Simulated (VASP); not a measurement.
# La3In under strain, part 3 of 4

How does the pressure of La3In answer to a change of volume? The bands are shown for each cell. All runs use LDA. Left out of this account: 1 further run (fields: a reference on another mesh). The start is a cell from a database of measured crystal structures.

VASP 6.6.1; LDA; plane waves and PAW (La, In_d).

Still holding for the runs below: The k-mesh is coarse for a metal. Spin-orbit coupling is off here; with elements this heavy it splits and shifts levels by tenths of an eV or more.

So far, pressure (GPa): step 2 (bands, cell as listed) -4.29; step 3 (cell volume +4.0 %) -5.38; step 4 (cell volume +8.0 %) -6.24.

## 5. Bands, sheared, principal strains -2.2, -0.8, +3.1 %

The cell is sheared at fixed volume, which lowers its symmetry.

Contents of INCAR:

```
SYSTEM = La3In
PREC = Accurate
ENCUT = 400
EDIFF = 1E-06
NELM = 100
ISMEAR = -1
SIGMA = 0.05
LREAL = .FALSE.
ALGO = Normal
GGA = CA
NBANDS = 37
LASPH = .TRUE.
LORBIT = 11
LWAVE = .FALSE.
LCHARG = .FALSE.
KPAR = 4
```

Contents of POSCAR:

```
La3In
1.0
    5.0420500000      0.0010870000     -0.0069170000
    0.0010870000      5.1654440000     -0.1216150000
   -0.0069170000     -0.1216150000      5.0525150000
La In
3 1
Direct
    0.0000000000      0.5000000000      0.5000000000
    0.5000000000      0.0000000000      0.5000000000
    0.5000000000      0.5000000000      0.0000000000
    0.0000000000      0.0000000000      0.0000000000
```

Contents of KPOINTS:

```
Automatic mesh
0
Gamma
6 6 6
0 0 0
```

Contents of KPOINTS_OPT:

```
Line mode
16
Line-mode
Reciprocal
  0.00000000   0.50000000   0.00000000 X
  0.00000000   0.00000000   0.00000000 GAMMA

  0.00000000   0.00000000   0.00000000 GAMMA
  0.50000000   0.00000000   0.00000000 Y

  0.50000000   0.50000000   0.00000000 L
  0.00000000   0.00000000   0.00000000 GAMMA

  0.00000000   0.00000000   0.00000000 GAMMA
  0.00000000   0.00000000  -0.50000000 Z

  0.00000000   0.50000000  -0.50000000 N
  0.00000000   0.00000000   0.00000000 GAMMA

  0.00000000   0.00000000   0.00000000 GAMMA
  0.50000000   0.00000000  -0.50000000 M

  0.50000000   0.50000000  -0.50000000 R
  0.00000000   0.00000000   0.00000000 GAMMA
```

The projector-augmented-wave data sets are La and In_d (LDA family, release 64).

Launch:

```bash
> mpirun -np 4 vasp_std
```

What it wrote:

```text
[... set-up lines as in an earlier step ...]
 entering main loop
       N       E                     dE             d eps       ncg     rms          rms(c)
DAV:   1     0.535906465422E+03    0.53591E+03   -0.13486E+04  8336   0.145E+03
DAV:   2     0.818878380233E+02   -0.45402E+03   -0.43402E+03 11400   0.334E+02
DAV:   3    -0.968967207781E+01   -0.91578E+02   -0.89071E+02 11352   0.188E+02
DAV:   4    -0.199322879897E+02   -0.10243E+02   -0.97369E+01 15292   0.564E+01
DAV:   5    -0.211862946856E+02   -0.12540E+01   -0.12304E+01 16400   0.193E+01    0.594E+00
DAV:   6    -0.211169730089E+02    0.69322E-01   -0.28251E+00 14728   0.997E+00    0.265E+00
DAV:   7    -0.211244448819E+02   -0.74719E-02   -0.54115E-01 16488   0.493E+00    0.994E-01
DAV:   8    -0.211249428004E+02   -0.49792E-03   -0.10803E-01 16512   0.177E+00    0.267E-01
DAV:   9    -0.211267991499E+02   -0.18563E-02   -0.23584E-02 16512   0.893E-01    0.157E-01
DAV:  10    -0.211272562231E+02   -0.45707E-03   -0.52713E-03 16440   0.404E-01    0.389E-02
DAV:  11    -0.211273688018E+02   -0.11258E-03   -0.12572E-03 16064   0.186E-01    0.167E-02
DAV:  12    -0.211274011081E+02   -0.32306E-04   -0.33524E-04 16544   0.832E-02    0.987E-03
DAV:  13    -0.211274083142E+02   -0.72061E-05   -0.82380E-05 14640   0.481E-02    0.583E-03
DAV:  14    -0.211274104309E+02   -0.21167E-05   -0.20523E-05 11200   0.208E-02    0.222E-03
DAV:  15    -0.211274109700E+02   -0.53903E-06   -0.58096E-06 11928   0.159E-02
   1 F= -.21127411E+02 E0= -.21101760E+02  d E =-.513019E-01
 Start KPOINTS_OPT (optional k-point list driver)
k-point batch [1-112\112]
       N       E                     dE             ncg
DAV:   1     0.312202519037E+05   -0.26047E+05     8336
DAV:   2    -0.204399371707E+05   -0.51660E+05    11552
DAV:   3    -0.306891183148E+05   -0.10249E+05    11552
DAV:   4    -0.317752494509E+05   -0.10861E+04    15459
DAV:   5    -0.319114090374E+05   -0.13616E+03    16232
DAV:   6    -0.319363751344E+05   -0.24966E+02    16488
DAV:   7    -0.319415162655E+05   -0.51411E+01    16296
DAV:   8    -0.319426851457E+05   -0.11689E+01    16512
DAV:   9    -0.319429625029E+05   -0.27736E+00    16264
DAV:  10    -0.319430269658E+05   -0.64463E-01    16504
DAV:  11    -0.319430415742E+05   -0.14608E-01    16128
DAV:  12    -0.319430446843E+05   -0.31100E-02    13160
DAV:  13    -0.319430453413E+05   -0.65704E-03    11248
DAV:  14    -0.319430454765E+05   -0.13517E-03    11200
DAV:  15    -0.319430455046E+05   -0.28158E-04    10920
DAV:  16    -0.319430455085E+05   -0.38606E-05     8864
DAV:  17    -0.319430455099E+05   -0.14326E-05     8488
DAV:  18    -0.319430455110E+05   -0.10260E-05     8424
DAV:  19    -0.319430455118E+05   -0.83743E-06     8272
```

Elapsed: 2.5 min, on 4 MPI ranks of Intel Xeon Platinum 8488C (Sapphire Rapids), shared host; peak memory 2.4 GiB.

OUTCAR, selected parts (step 5):

```text
   k-points           NKPTS =    112   k-points in BZ     NKDIM =    112   number of bands    NBANDS=     37

   ENCUT  =  400.0 eV  29.40 Ry    5.42 a.u.   8.22  8.43  8.24*2*pi/ulx,y,z

   NELECT =      46.0000    total number of electrons

 E-fermi :   7.8547

 k-point     1 :       0.0000    0.0000    0.0000
  band No.  band energies     occupation
    ...
     20       6.9534      2.00000
     21       6.9605      2.00000
     22       7.0100      2.00000
     23       7.0827      2.00000
     24       7.1435      2.00000
     25       8.5503      0.00000
     26       8.6515      0.00000
     27       8.6738      0.00000
     28       9.1876      0.00000
     29       9.4895      0.00000
    ...

  Total       -3.3137071     -3.8000617     -3.2647592     -0.0074283      0.7682413      0.0469584
  in kB      -40.3691222    -46.2941199    -39.7728154     -0.0904953      9.3590733      0.5720687
  external PRESSURE =     -42.1453525 kB  Pullay stress =       0.0000000 kB

 POSITION                                       TOTAL-FORCE (eV/Angst)
 -----------------------------------------------------------------------------------
     -0.00292      2.52191      2.46545         0.000000      0.000000     -0.000000
      2.51757     -0.06026      2.52280        -0.000000     -0.000000      0.000000
      2.52157      2.58327     -0.06427        -0.000000     -0.000000      0.000000
      0.00000      0.00000      0.00000         0.000000      0.000000      0.000000
 -----------------------------------------------------------------------------------
    total drift:                                0.000000      0.000000      0.000000

  FREE ENERGIE OF THE ION-ELECTRON SYSTEM (eV)
  ---------------------------------------------------
  free  energy   TOTEN  =       -21.1274109700 eV

  energy  without entropy=      -21.0761090447  energy(sigma->0) =      -21.10176001

[... 1 part as in an earlier step ...]

[... 14 further parts left out ...]
```

The path and its labels are those of the sheared lattice, so a letter need not mean the same point as in the unstrained cell.

Numbers from this step:

```
irreducible k points    : 112
symmetry operations     : 2
free energy (TOTEN)     : -21.13 eV
energy at zero smearing : -21.10 eV
Fermi energy            : 7.855 eV
pressure                : -4.215 GPa
```

The electronic bands at the labelled points (eV, zero at the Fermi level; # counts the bands kept):

```tsv
point	#4	#5	#6	#7	#8	#9	#10	#11
X	-0.67	-0.65	-0.52	0.59	1.00	1.02	1.16	1.17
0.47 of the way	-0.69	-0.66	-0.65	-0.20	0.67	0.78	0.79	1.19
Γ	-0.89	-0.84	-0.77	-0.71	0.70	0.80	0.82	1.33
0.53 of the way	-0.80	-0.67	-0.57	-0.22	0.66	0.71	0.81	1.18
Y	-0.85	-0.56	-0.51	0.64	0.96	1.09	1.14	1.17
jump to L	-1.32	-0.05	0.02	0.25	0.72	0.98	1.02	1.31
0.53 of the way	-1.09	-0.87	-0.35	-0.13	0.26	0.95	1.09	1.40
Γ	-0.89	-0.84	-0.77	-0.71	0.70	0.80	0.82	1.33
0.47 of the way	-0.73	-0.72	-0.63	-0.37	0.67	0.72	0.72	1.20
Z	-0.76	-0.67	-0.49	0.62	0.97	1.07	1.15	1.19
jump to N	-1.24	-0.13	0.11	0.24	0.69	0.98	1.03	1.29
0.47 of the way	-1.03	-0.94	-0.23	0.10	0.13	0.92	1.07	1.40
Γ	-0.89	-0.84	-0.77	-0.71	0.70	0.80	0.82	1.33
0.47 of the way	-1.06	-0.94	-0.37	-0.12	0.23	0.92	1.17	1.43
M	-1.28	0.00	0.02	0.31	0.62	1.00	1.01	1.31
jump to R	-1.03	0.20	0.27	0.37	1.16	1.17	1.29	1.39
0.53 of the way	-0.73	-0.64	-0.13	-0.03	0.43	0.97	1.10	1.39
Γ	-0.89	-0.84	-0.77	-0.71	0.70	0.80	0.82	1.33
```

Of the projections kept (La, In), the largest for each band there; the rest of the weight can lie on other orbitals:

```tsv
point	#4	#5	#6	#7	#8	#9	#10	#11
X	La 0.74	La 0.71	La 0.96	La 0.96	La 1.00	La 0.98	La 1.00	La 0.99
Γ	La 0.98	La 0.96	La 0.97	La 0.98	La 0.69	La 0.71	La 0.70	La 1.00
Y	La 0.69	La 0.67	La 1.00	La 0.97	La 0.98	La 1.00	La 1.00	La 1.00
L	La 0.67	La 0.98	La 0.98	La 1.00	La 1.00	La 1.00	La 1.00	La 0.99
Γ	La 0.98	La 0.96	La 0.97	La 0.98	La 0.69	La 0.71	La 0.70	La 1.00
Z	La 0.69	La 0.72	La 0.97	La 0.97	La 0.98	La 1.00	La 1.00	La 1.00
```

 The pressure is -4.21 GPa, and the symmetry operations fall from 48 to 2.

## 6. Bands, volume times 0.96

The cell is compressed evenly, with fractional positions held.

INCAR is that of step 5.

Contents of POSCAR:

```
La3In
1.0
    5.0166699531      0.0000000000      0.0000000000
    0.0000000000      5.0166699531      0.0000000000
    0.0000000000      0.0000000000      5.0166699531
La In
3 1
Direct
    0.0000000000      0.5000000000      0.5000000000
    0.5000000000      0.0000000000      0.5000000000
    0.5000000000      0.5000000000      0.0000000000
    0.0000000000      0.0000000000      0.0000000000
```

KPOINTS is that of step 5.

Contents of KPOINTS_OPT:

```
Line mode
16
Line-mode
Reciprocal
  0.00000000   0.00000000   0.00000000 GAMMA
  0.00000000   0.50000000   0.00000000 X

  0.00000000   0.50000000   0.00000000 X
  0.50000000   0.50000000   0.00000000 M

  0.50000000   0.50000000   0.00000000 M
  0.00000000   0.00000000   0.00000000 GAMMA

  0.00000000   0.00000000   0.00000000 GAMMA
  0.50000000   0.50000000   0.50000000 R

  0.50000000   0.50000000   0.50000000 R
  0.00000000   0.50000000   0.00000000 X

  0.50000000   0.50000000   0.00000000 M
  0.50000000   0.50000000   0.50000000 R
```

Launch:

```bash
> mpirun -np 4 vasp_std
```

What it wrote:

```text
[... set-up lines as in an earlier step ...]
 entering main loop
       N       E                     dE             d eps       ncg     rms          rms(c)
DAV:   1     0.533121755239E+03    0.53312E+03   -0.13372E+04  1496   0.146E+03
DAV:   2     0.826405272588E+02   -0.45048E+03   -0.43005E+03  1992   0.336E+02
DAV:   3    -0.882889911946E+01   -0.91469E+02   -0.88692E+02  2032   0.187E+02
DAV:   4    -0.200669144142E+02   -0.11238E+02   -0.10708E+02  2767   0.590E+01
DAV:   5    -0.213601080809E+02   -0.12932E+01   -0.12756E+01  2920   0.199E+01    0.626E+00
DAV:   6    -0.212625563870E+02    0.97552E-01   -0.29268E+00  2624   0.104E+01    0.278E+00
DAV:   7    -0.212651984702E+02   -0.26421E-02   -0.56841E-01  2928   0.512E+00    0.103E+00
DAV:   8    -0.212651735458E+02    0.24924E-04   -0.11526E-01  2928   0.191E+00    0.244E-01
DAV:   9    -0.212673112081E+02   -0.21377E-02   -0.26114E-02  2952   0.100E+00    0.183E-01
DAV:  10    -0.212678212527E+02   -0.51004E-03   -0.61836E-03  2896   0.466E-01    0.459E-02
DAV:  11    -0.212679444601E+02   -0.12321E-03   -0.14710E-03  2856   0.216E-01    0.185E-02
DAV:  12    -0.212679811480E+02   -0.36688E-04   -0.40381E-04  2936   0.992E-02    0.105E-02
DAV:  13    -0.212679900695E+02   -0.89215E-05   -0.98234E-05  2680   0.563E-02    0.661E-03
DAV:  14    -0.212679924975E+02   -0.24280E-05   -0.24618E-05  2008   0.232E-02    0.484E-03
DAV:  15    -0.212679930366E+02   -0.53911E-06   -0.65882E-06  2016   0.164E-02
   1 F= -.21267993E+02 E0= -.21244768E+02  d E =-.464493E-01
 Start KPOINTS_OPT (optional k-point list driver)
k-point batch [1-20\96]
       N       E                     dE             ncg
DAV:   1     0.594645547713E+04   -0.32928E+04     1488
DAV:   2    -0.333785151516E+04   -0.92843E+04     2080
DAV:   3    -0.509369589503E+04   -0.17558E+04     2032
DAV:   4    -0.528592635145E+04   -0.19223E+03     2844
DAV:   5    -0.530772865420E+04   -0.21802E+02     2848
DAV:   6    -0.531209866537E+04   -0.43700E+01     2952
DAV:   7    -0.531299362369E+04   -0.89496E+00     2864
DAV:   8    -0.531320363175E+04   -0.21001E+00     2952
DAV:   9    -0.531325317302E+04   -0.49541E-01     2864
DAV:  10    -0.531326470552E+04   -0.11532E-01     2952
DAV:  11    -0.531326741283E+04   -0.27073E-02     2848
DAV:  12    -0.531326800820E+04   -0.59537E-03     2288
DAV:  13    -0.531326813907E+04   -0.13087E-03     2000
DAV:  14    -0.531326816621E+04   -0.27136E-04     2000
DAV:  15    -0.531326817163E+04   -0.54196E-05     1968
DAV:  16    -0.531326817229E+04   -0.66365E-06     1552
[...]
k-point batch [81-96\96]
       N       E                     dE             ncg
DAV:   1     0.795719739640E+04   -0.13797E+05     1192
DAV:   2     0.883121602399E+03   -0.70741E+04     1616
DAV:   3    -0.664258245627E+03   -0.15474E+04     1632
DAV:   4    -0.846383869611E+03   -0.18213E+03     2151
DAV:   5    -0.869601973747E+03   -0.23218E+02     2368
DAV:   6    -0.873167636127E+03   -0.35657E+01     2368
DAV:   7    -0.873847379671E+03   -0.67974E+00     2368
DAV:   8    -0.873987393439E+03   -0.14001E+00     2368
DAV:   9    -0.874018058200E+03   -0.30665E-01     2368
DAV:  10    -0.874024658136E+03   -0.65999E-02     2368
DAV:  11    -0.874026070888E+03   -0.14128E-02     2368
DAV:  12    -0.874026364408E+03   -0.29352E-03     2208
DAV:  13    -0.874026424983E+03   -0.60575E-04     1656
DAV:  14    -0.874026436975E+03   -0.11993E-04     1600
DAV:  15    -0.874026439306E+03   -0.23306E-05     1480
DAV:  16    -0.874026439569E+03   -0.26355E-06     1216
```

It took 70 s on 4 MPI ranks; peak memory 0.99 GiB.

From OUTCAR (step 6):

```text
   ENCUT  =  400.0 eV  29.40 Ry    5.42 a.u.   8.18  8.18  8.18*2*pi/ulx,y,z

   NELECT =      46.0000    total number of electrons

 E-fermi :   8.2723

 k-point     1 :       0.0000    0.0000    0.0000
  band No.  band energies     occupation
    ...
     20       7.3760      2.00000
     21       7.3760      2.00000
     22       7.3970      2.00000
     23       7.3970      2.00000
     24       7.3970      2.00000
     25       9.0773      0.00000
     26       9.0773      0.00000
     27       9.0773      0.00000
     28       9.6502      0.00000
     29      10.0393      0.00000
    ...

  Total       -2.3083538     -2.3083538     -2.3083538      0.0000000      0.0000000     -0.0000000
  in kB      -29.2931695    -29.2931695    -29.2931695      0.0000000      0.0000000     -0.0000000
  external PRESSURE =     -29.2931695 kB  Pullay stress =       0.0000000 kB

 POSITION                                       TOTAL-FORCE (eV/Angst)
 -----------------------------------------------------------------------------------
      0.00000      2.50833      2.50833         0.000000      0.000000      0.000000
      2.50833      0.00000      2.50833         0.000000      0.000000      0.000000
      2.50833      2.50833      0.00000         0.000000      0.000000      0.000000
      0.00000      0.00000      0.00000         0.000000      0.000000      0.000000
 -----------------------------------------------------------------------------------
    total drift:                                0.000000      0.000000      0.000000

  FREE ENERGIE OF THE ION-ELECTRON SYSTEM (eV)
  ---------------------------------------------------
  free  energy   TOTEN  =       -21.2679930366 eV

  energy  without entropy=      -21.2215437728  energy(sigma->0) =      -21.24476840

[... 4 parts as in an earlier step ...]

[... 12 further parts left out ...]
```

This step gave:

* irreducible k points: 20
* symmetry operations: 48
* free energy (TOTEN): -21.27 eV
* energy at zero smearing: -21.24 eV
* Fermi energy: 8.272 eV
* pressure: -2.929 GPa

The electronic bands at the labelled points (eV, zero at the Fermi level; # counts the bands kept):

```tsv
point	#3	#4	#5	#6	#7	#8	#9	#10
Γ	-0.90	-0.90	-0.88	-0.88	-0.88	0.81	0.81	0.81
0.47 of the way	-1.45	-0.76	-0.73	-0.73	-0.38	0.70	0.74	0.74
X	-1.17	-0.72	-0.72	-0.58	0.65	1.01	1.10	1.22
0.47 of the way	-1.10	-1.02	-0.80	-0.17	0.34	0.67	1.04	1.06
M	-1.30	-1.30	-0.03	-0.03	0.32	0.72	1.05	1.05
0.53 of the way	-1.30	-1.10	-0.98	-0.38	-0.15	0.24	0.99	1.18
Γ	-0.90	-0.90	-0.88	-0.88	-0.88	0.81	0.81	0.81
0.53 of the way	-1.08	-0.68	-0.68	0.07	0.07	0.76	0.97	0.97
R	-1.08	-1.08	0.34	0.34	0.34	1.20	1.42	1.42
0.53 of the way	-1.48	-0.74	-0.20	0.18	0.37	0.52	0.62	0.93
X	-1.17	-0.72	-0.72	-0.58	0.65	1.01	1.10	1.22
jump to M	-1.30	-1.30	-0.03	-0.03	0.32	0.72	1.05	1.05
0.53 of the way	-1.11	-0.62	-0.46	0.01	0.01	0.99	1.10	1.10
R	-1.08	-1.08	0.34	0.34	0.34	1.20	1.42	1.42
```

Of the projections kept (La, In), the largest for each band there; the rest of the weight can lie on other orbitals:

```tsv
point	#3	#4	#5	#6	#7	#8	#9	#10
Γ	La 0.95	La 0.95	La 0.98	La 0.98	La 0.98	La 0.70	La 0.70	La 0.70
X	La 1.00	La 0.68	La 0.68	La 1.00	La 0.96	La 0.98	La 1.00	La 1.00
M	La 0.60	La 0.60	La 0.98	La 0.98	La 1.00	La 1.00	La 1.00	La 1.00
Γ	La 0.95	La 0.95	La 0.98	La 0.98	La 0.98	La 0.70	La 0.70	La 0.70
R	La 0.98	La 0.98	La 0.52	La 0.52	La 0.52	La 1.00	La 1.00	La 1.00
X	La 1.00	La 0.68	La 0.68	La 1.00	La 0.96	La 0.98	La 1.00	La 1.00
```

 The pressure is -2.93 GPa.

For the pressure, step 2 gave -4.29 GPa; this run, with cell volume -4.0 %, gives -2.93 GPa.

(Continued in part 4 of 4.)

[Lines on the potential files, build, host, timing and source positions are cut from VASP's logs without a mark.]

[Logs are printed without paths, hosts, clocks, repeated set-up lines and the standing remarks that a program may print on its own settings, such as how far it seeks lower states.]

[Hosts, paths, dates, database ids (printed as entryN), source tags and the programs' standing remarks are cut or masked in the printed files.]

[A measured line is paired with the nearest computed mode of its activity, which favours agreement.]

[In band tables of VASP the shares of atoms and orbitals are scaled to a sum of 1 inside the atoms' spheres.]
